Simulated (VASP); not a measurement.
Level of theory: PBEsol GGA, VASP's PBE PAW potentials (set 64) (plane waves; VASP).

Input for VASP

### INCAR
```
! general
SYSTEM  = Fe3PdN
PREC    = Accurate
ENCUT   = 400   ! plane-wave cut-off (eV)
LREAL   = .FALSE.
LASPH   = .TRUE.

! electronic loop
EDIFF   = 1E-6   ! SCF stop (eV)
NELM    = 100   ! most electronic steps
ALGO    = Normal
LMAXMIX = 4   ! l cut-off of mixed one-centre charges

! smearing
ISMEAR  = -1   ! Fermi-Dirac
SIGMA   = 0.05   ! width (eV)

! functional
GGA     = PS

! spin
ISPIN   = 2   ! spin-polarised

! ions
ISIF    = 2   ! forces and stress, cell fixed

! output
LWAVE   = .FALSE.
LCHARG  = .FALSE.
LORBIT  = 11
```

### POSCAR
```
Fe3PdN
1
    3.8502300000     0.0000000000     0.0000000000
    0.0000000000     3.8502300000     0.0000000000
    0.0000000000     0.0000000000     3.8502300000
Fe Pd N
3 1 1
Direct
  0.5000000000   0.0000000000   0.5000000000
  0.0000000000   0.5000000000   0.5000000000
  0.5000000000   0.5000000000   0.0000000000
  0.0000000000   0.0000000000   0.0000000000
  0.5000000000   0.5000000000   0.5000000000
```

**KPOINTS**
```
Automatic mesh
0
Gamma
6 6 6
0 0 0
```

POTCAR, in this order: Fe Pd N (PBE.64 set). Program: vasp_std. The INCAR's line for the spin-polarised start is left out here.

Output

File OSZICAR:
```
       N       E                     dE             d eps       ncg     rms          rms(c)
DAV:   1     0.290980450937E+03    0.29098E+03   -0.14491E+04  2320   0.131E+03
DAV:   2    -0.168245222083E+02   -0.30780E+03   -0.28741E+03  2335   0.333E+02
DAV:   3    -0.474435598245E+02   -0.30619E+02   -0.27737E+02  2799   0.122E+02
DAV:   4    -0.486141479200E+02   -0.11706E+01   -0.11663E+01  2641   0.251E+01
DAV:   5    -0.486446880363E+02   -0.30540E-01   -0.30532E-01  2750   0.358E+00    0.299E+01
DAV:   6    -0.495051387776E+02   -0.86045E+00   -0.61018E+01  3121   0.124E+02    0.405E+01
DAV:   7    -0.437564287931E+02    0.57487E+01   -0.83587E+01  3108   0.921E+01    0.132E+01
DAV:   8    -0.424713900325E+02    0.12850E+01   -0.36792E+00  3161   0.196E+01    0.767E+00
DAV:   9    -0.421585064335E+02    0.31288E+00   -0.10726E+00  3459   0.142E+01    0.313E+00
DAV:  10    -0.421526370948E+02    0.58693E-02   -0.13487E-01  3175   0.388E+00    0.151E+00
DAV:  11    -0.421483982922E+02    0.42388E-02   -0.13331E-02  3128   0.137E+00    0.516E-01
DAV:  12    -0.421487219087E+02   -0.32362E-03   -0.39991E-03  3476   0.734E-01    0.276E-01
DAV:  13    -0.421483686759E+02    0.35323E-03   -0.11484E-03  3435   0.596E-01    0.877E-02
DAV:  14    -0.421483871250E+02   -0.18449E-04   -0.14835E-04  3212   0.110E-01    0.495E-02
DAV:  15    -0.421483774332E+02    0.96918E-05   -0.23881E-05  3195   0.596E-02    0.275E-02
DAV:  16    -0.421483730675E+02    0.43657E-05   -0.10681E-05  3378   0.477E-02    0.780E-03
DAV:  17    -0.421483730607E+02    0.67735E-08   -0.15772E-06  1320   0.122E-02
   1 F= -.42148373E+02 E0= -.42129378E+02  d E =-.379899E-01  mag=     8.1197
```

OUTCAR:
```
------------------------ aborting loop because EDIFF is reached ----------------------------------------
  FORCE on cell =-STRESS in cart. coord.  units (eV):
  Direction    XX          YY          ZZ          XY          YZ          ZX
  --------------------------------------------------------------------------------------
  Total       -3.4686788     -3.4686788     -3.4686788     -0.0000000     -0.0000000     -0.0000000
  in kB      -97.3676413    -97.3676413    -97.3676413     -0.0000000     -0.0000000     -0.0000000
  external PRESSURE =     -97.3676413 kB  Pullay stress =       0.0000000 kB
  volume of cell :       57.08
      direct lattice vectors                 reciprocal lattice vectors
     3.850230000  0.000000000  0.000000000     0.259724744  0.000000000  0.000000000
     0.000000000  3.850230000  0.000000000     0.000000000  0.259724744  0.000000000
     0.000000000  0.000000000  3.850230000     0.000000000  0.000000000  0.259724744
  FREE ENERGIE OF THE ION-ELECTRON SYSTEM (eV)
  ---------------------------------------------------
  free  energy   TOTEN  =       -42.1483730607 eV

  energy  without entropy=      -42.1103831321  energy(sigma->0) =      -42.12937810

 total charge

# of ion       s       p       d       tot
------------------------------------------
    1        0.416   0.549   6.242   7.208
    2        0.416   0.549   6.242   7.208
    3        0.416   0.549   6.242   7.208
    4        0.501   0.527   8.483   9.511
    5        1.249   2.457   0.000   3.706
--------------------------------------------------
tot          2.999   4.632  27.210  34.841

 magnetization (x)

# of ion       s       p       d       tot
------------------------------------------
    1        0.011  -0.001   2.560   2.570
    2        0.011  -0.001   2.560   2.570
    3        0.011  -0.001   2.560   2.570
    4       -0.052  -0.062   0.469   0.355
    5       -0.003   0.017   0.000   0.014
--------------------------------------------------
tot         -0.022  -0.047   8.149   8.079
```
(Selected blocks of OUTCAR.)

At this cut-off the stress carries a Pulay error, which pulls relaxed volumes low. The run has a spin-polarised start. Other spin orders were not tried in this run.

The structure comes from a computed database's Fe3PdN entry (Pm-3m); how it stands against other phases isn't given here. The cell was not relaxed at this level.
